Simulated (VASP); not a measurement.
OSZICAR of a VASP run on Na:

OSZICAR:
```
       N       E                     dE             d eps       ncg     rms          rms(c)
DAV:   1    -0.952326986398E+01   -0.95233E+01   -0.26394E-05   426   0.396E-02    0.258E-03
DAV:   2    -0.952326872031E+01    0.11437E-05   -0.60272E-06   312   0.160E-02    0.113E-03
DAV:   3    -0.952326857327E+01    0.14705E-06   -0.16189E-06   299   0.608E-03    0.353E-04
DAV:   4    -0.952326858803E+01   -0.14761E-07   -0.15842E-07   248   0.321E-03
   1 F= -.95232686E+01 E0= -.95230999E+01  d E =-.505964E-03
```

### Question
Which electronic solver shows in the log?

### Answer
It is blocked Davidson (ALGO = Normal, or the opening steps of other solvers). The INCAR had ALGO = Normal.

### Question
Can the final energy be trusted as converged?

### Answer
The run converged. It stopped with EDIFF = 1E-6, NELM = 100 (PBE GGA, plane waves, VASP's PBE PAW potentials (set 64)).

The cell is a thin slab with vacuum, built from Na (bcc): (111) face.
